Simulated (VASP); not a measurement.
# Mn in VASP: notebook, part 2 of 2

VASP 6.6.1. Earlier steps stand in the parts before.

## 4. Single point, PBE, collinear spin, typed start

This run uses another cell than the first one, of 111.86 Å³/atom, 0.887 times its volume.

Input file INCAR:

```
PREC = Accurate
ENCUT = 520
EDIFF = 1E-6
ISMEAR = -1
SIGMA = 0.05
LREAL = False
LASPH = True
NELM = 150
ALGO = Normal
ISIF = 2
LWAVE = False
LCHARG = False
ISPIN = 2
MAGMOM = 1.05
LORBIT = 11
LMAXMIX = 4
GGA = PE
NBANDS = 16
```

Input file KPOINTS:

```
Automatic mesh
0
Gamma
  10 10 1
```

Input file POSCAR:

```
Mn
1.0
    2.8265989200      0.0000000000      0.0000000000
    0.0000000000      2.8265989200      0.0000000000
    0.0000000000      0.0000000000     14.0000000000
Mn
1
Direct
    0.0000000000      0.0000000000      0.5000000000
```

Potentials or basis: VASP PAW PBE potentials, release 64 (Mn_pv).

The run is started by

```sh
$ cat potpaw_PBE.64/Mn_pv/POTCAR > POTCAR
$ mpirun -np 1 vasp_std > vasp.out
```

OUTCAR:

```text
PREC = Accurate
   ENCUT = 520
   EDIFF = 1E-6
   ISMEAR = -1
   LREAL = False
   LASPH = True
   NELM = 150
   ISIF = 2
   ISPIN = 2
   LORBIT = 11
   GGA = PE

 ion  position               nearest neighbor table
   1  0.000  0.000  0.500-

  LATTYP: Found a simple tetragonal cell.
 ALAT       =     2.8265989200
 C/A-ratio  =     4.9529488959

  Lattice vectors:

 A1 = (   2.8265989200,   0.0000000000,   0.0000000000)
 A2 = (   0.0000000000,   2.8265989200,   0.0000000000)
 A3 = (   0.0000000000,   0.0000000000,  14.0000000000)

Analysis of symmetry for initial positions (statically):
=====================================================================
 Subroutine PRICEL returns:
 Original cell was already a primitive cell.

 Routine SETGRP: Setting up the symmetry group for a
 simple tetragonal supercell.

 Subroutine GETGRP returns: Found 16 space group operations
 (whereof 16 operations were pure point group operations)
 out of a pool of 16 trial point group operations.

The static configuration has the point symmetry D_4h.

Analysis of symmetry for dynamics (positions and initial velocities):
=====================================================================
 Subroutine PRICEL returns:
 Original cell was already a primitive cell.

 Routine SETGRP: Setting up the symmetry group for a
 simple tetragonal supercell.

 Subroutine GETGRP returns: Found 16 space group operations
 (whereof 16 operations were pure point group operations)
 out of a pool of 16 trial point group operations.

The dynamic configuration has the point symmetry D_4h.

Analysis of structural, dynamic, and magnetic symmetry:
=====================================================================
 Subroutine PRICEL returns:
 Original cell was already a primitive cell.

 Routine SETGRP: Setting up the symmetry group for a
 simple tetragonal supercell.

 Subroutine GETGRP returns: Found 16 space group operations
 (whereof 16 operations were pure point group operations)
 out of a pool of 16 trial point group operations.

The overall configuration has the point symmetry D_4h.

 Subroutine INISYM returns: Found 16 space group operations
 (whereof 16 operations are pure point group operations),
 and found     1 'primitive' translations

----------------------------------------------------------------------------------------

                                     Primitive cell

  volume of cell :     111.8553

  direct lattice vectors                    reciprocal lattice vectors
     2.826598920  0.000000000  0.000000000     0.353782064  0.000000000  0.000000000
     0.000000000  2.826598920  0.000000000     0.000000000  0.353782064  0.000000000
     0.000000000  0.000000000 14.000000000     0.000000000  0.000000000  0.071428571

  length of vectors
     2.826598920  2.826598920 14.000000000     0.353782064  0.353782064  0.071428571

  position of ions in fractional coordinates (direct lattice)
     0.000000000  0.000000000  0.500000000

  ion indices of the primitive-cell ions
   primitive index   ion index
                 1           1

----------------------------------------------------------------------------------------

[... 54 lines left out ...]
   NGXF,Y,Z  is equivalent  to a cutoff of  28.23, 28.23, 25.65 a.u.
 SYSTEM =  unknown system
   PREC   = accura    normal or accurate (medium, high low for compatibility)
   ISTART =      0    job   : 0-new  1-cont  2-samecut
   ICHARG =      2    charge: 1-file 2-atom 10-const
   ISPIN  =      2    spin polarized calculation?
   LNONCOLLINEAR =      F non collinear calculations
   LSORBIT =      F    spin-orbit coupling
   LASPH  =      T    aspherical Exc in radial PAW
   ENCUT  =  520.0 eV  38.22 Ry    6.18 a.u.   5.26  5.26 26.03*2*pi/ulx,y,z
   NELM   =    150;   NELMIN=  2; NELMDL= -5     # of ELM steps
   EDIFF  = 0.1E-05   stopping-criterion for ELM
   LREAL  =      F    real-space projection
   EDIFFG = 0.1E-04   stopping-criterion for IOM
   NSW    =      0    number of steps for IOM
   IBRION =     -1    ionic relax: 0-MD 1-quasi-New 2-CG
   NFREE  =      0    steps in history (QN), initial steepest desc. (CG)
   ISIF   =      2    stress and relaxation
   ISYM   =      2    0-nonsym 1-usesym 2-fastsym
   POTIM  = 0.5000    time-step for ionic-motion
   TEBEG  =    0.0;   TEEND  =   0.0 temperature during run
   PSTRESS=    0.0 pullay stress
   NELECT =      13.0000    total number of electrons
   NUPDOWN=      -1.0000    fix difference up-down
   EMIN   =  10.00;   EMAX   =-10.00  energy-range for DOS
   EFERMI =   0.00;   METHOD = LEGACY
   ISMEAR =    -1;   SIGMA  =   0.05  broadening in eV -4-tet -1-fermi 0-gaus
   EFERMI_NEDOS =   21; number of points for ismear=-14 and -15
   IALGO  =     38    algorithm
   IMIX   =      4    mixing-type and parameters
     AMIX     =   0.40;   BMIX     =  1.00
     AMIX_MAG =   1.60;   BMIX_MAG =  1.00
  volume/ion in A,a.u.               =     111.86       754.84
  Fermi-wavevector in a.u.,A,eV,Ry     =   0.798921  1.509742  8.684254  0.638275
  Thomas-Fermi vector in A             =   1.905925
   LORBIT       =     11    0 simple, 1 ext, 2 COOP (PROOUT), +10 PAW based schemes
   GGA     = PE    functional components
   LHFCALC =     F    Hartree Fock is set to
   AEXX    =    0.0000 exact exchange contribution
   IVDW    =     0    specifies the selected vdW correction
   LEPSILON=     F    determine dielectric tensor
   LRPA    =     F    only Hartree local field effects (RPA)
 spin polarized calculation
  energy-cutoff  :      520.00
  volume of cell :      111.86
 maximum number of plane-waves:      3045
 NGX is ok and might be reduce to    24
   NGX = 11   NGY = 11   NGZ = 53

 number of electron      13.0000003 magnetization       4.5178097

 Free energy of the ion-electron system (eV)
  ---------------------------------------------------
  ext. energy  EPLUGINS =         0.00000000
  ---------------------------------------------------
  free energy    TOTEN  =        -6.81799458 eV

  energy without entropy =       -6.80589471  energy(sigma->0) =       -6.81194464

 E-fermi :  -1.8081     XC(G=0):  -2.9952

 val. band max:       -1.8258121163   @ k =   0.5000   0.0000   0.0000
 cond. band min:      -1.7692254308   @ k =   0.5000   0.1000   0.0000
 fundamental gap:      0.0565866855
 Fermi energy:        -1.8080672601

 spin component 1

 k-point     1 :       0.0000    0.0000    0.0000
  band No.  band energies     occupation
      1     -52.5750      1.00000
      2     -51.8926      1.00000
      3     -51.8926      1.00000
      4      -7.0406      1.00000
      5      -5.3141      1.00000
      6      -5.0454      1.00000
[... 375 lines left out ...]
      2     -51.9810      1.00000
      3     -51.9810      1.00000
      4      -5.4385      1.00000
      5      -5.0197      1.00000
      6      -5.0197      1.00000
[... 8 lines left out ...]
     15       8.4611      0.00000
     16       8.4611      0.00000
 Fermi energy:        -1.8080672601

 spin component 2

 k-point     1 :       0.0000    0.0000    0.0000
  band No.  band energies     occupation
      1     -48.0048      1.00000
      2     -47.7577      1.00000
      3     -47.7577      1.00000
      4      -5.9105      1.00000
      5      -2.2001      0.99961
      6      -1.5261      0.00354
[... 376 lines left out ...]
      3     -47.8621      1.00000
      4      -2.6863      1.00000
      5      -1.1991      0.00001
      6      -1.1991      0.00001
[... 8 lines left out ...]
     15       9.4336      0.00000
     16       9.4336      0.00000

------------------------ aborting loop because EDIFF is reached ----------------------------------------

  FORCE on cell =-STRESS in cart. coord.  units (eV):
  Direction    XX          YY          ZZ          XY          YZ          ZX
  --------------------------------------------------------------------------------------
  -------------------------------------------------------------------------------------
  Total       -1.3294196     -1.3294196     -0.0058924      0.0000000      0.0000000      0.0000000
  in kB      -19.0421615    -19.0421615     -0.0844003      0.0000000      0.0000000      0.0000000
  external PRESSURE =     -12.7229078 kB  Pullay stress =       0.0000000 kB

 VOLUME and BASIS-vectors are now :
 -----------------------------------------------------------------------------
  energy-cutoff  :      520.00
  volume of cell :      111.86
      direct lattice vectors                 reciprocal lattice vectors
     2.826598920  0.000000000  0.000000000     0.353782064  0.000000000  0.000000000
     0.000000000  2.826598920  0.000000000     0.000000000  0.353782064  0.000000000
     0.000000000  0.000000000 14.000000000     0.000000000  0.000000000  0.071428571

 POSITION                                       TOTAL-FORCE (eV/Angst)
 -----------------------------------------------------------------------------------
      0.00000      0.00000      7.00000         0.000000      0.000000      0.000000
 -----------------------------------------------------------------------------------
    total drift:                                0.000000      0.000000      0.000000

  FREE ENERGIE OF THE ION-ELECTRON SYSTEM (eV)
  ---------------------------------------------------
  free  energy   TOTEN  =        -6.8179945810 eV

  energy  without entropy=       -6.8058947074  energy(sigma->0) =       -6.81194464

 total charge

# of ion       s       p       d       tot
------------------------------------------
    1        0.337   6.091   4.918  11.347

 magnetization (x)

# of ion       s       p       d       tot
------------------------------------------
    1        0.041   0.035   3.993   4.069
```

OSZICAR:

```text
N       E                     dE             d eps       ncg     rms          rms(c)
DAV:   1     0.523926699694E+02    0.52393E+02   -0.73177E+03  1688   0.616E+02
DAV:   2    -0.432162376265E+01   -0.56714E+02   -0.52844E+02  1496   0.163E+02
DAV:   3    -0.577901743697E+01   -0.14574E+01   -0.14504E+01  1568   0.323E+01
DAV:   4    -0.580125601085E+01   -0.22239E-01   -0.22238E-01  1600   0.404E+00
[... 26 lines left out ...]
DAV:  31    -0.681798970845E+01   -0.27947E-05   -0.32782E-06  1392   0.899E-03    0.196E-03
DAV:  32    -0.681799175863E+01   -0.20502E-05   -0.45751E-07  1248   0.299E-03    0.911E-04
DAV:  33    -0.681798961103E+01    0.21476E-05   -0.71701E-07  1208   0.304E-03    0.158E-03
DAV:  34    -0.681799359067E+01   -0.39796E-05   -0.14553E-07  1136   0.236E-03    0.400E-04
DAV:  35    -0.681799458098E+01   -0.99031E-06   -0.29749E-08  1136   0.838E-04
   1 F= -.68179946E+01 E0= -.68119446E+01  d E =-.120999E-01  mag=     4.5178
```

Run time: 2.8 min. Hardware: 1 thread of AMD EPYC 7R43 (Zen 3), shared host; peak memory 0.28 GiB.

What came out:

```yaml
Free_energy: -6.8180 eV
Band_gap_on_the_k_mesh: none (metal or under the smearing width)
Net_moment: 4.52 μB per cell
Site_moments: Mn +4.07 μB
Valence_electrons_inside_the_program's_atomic_spheres: Mn 11.35
```

## 5. Overview

| spin | cell | gap on the mesh (eV) | moment (μB) |
| --- | --- | --- | --- |
| collinear, typed start | P4/mmm, 126.16 Å³/atom | none | 4.59 |
| off | P4/mmm, 111.86 Å³/atom | none | - |
| collinear, typed start | P4/mmm, 111.86 Å³/atom | none | 4.52 |

Alike in all rows: task single point; level PBE; potentials or basis VASP PAW PBE potentials, release 64 (Mn_pv); k mesh 10 × 10 × 1; cutoff (eV) 520; smearing fermi-dirac 0.05 eV.

Every run on the cell as given and a fine mesh finds a metal.

Total energies depend on the potentials used, so only differences within one code and one set of settings carry meaning.
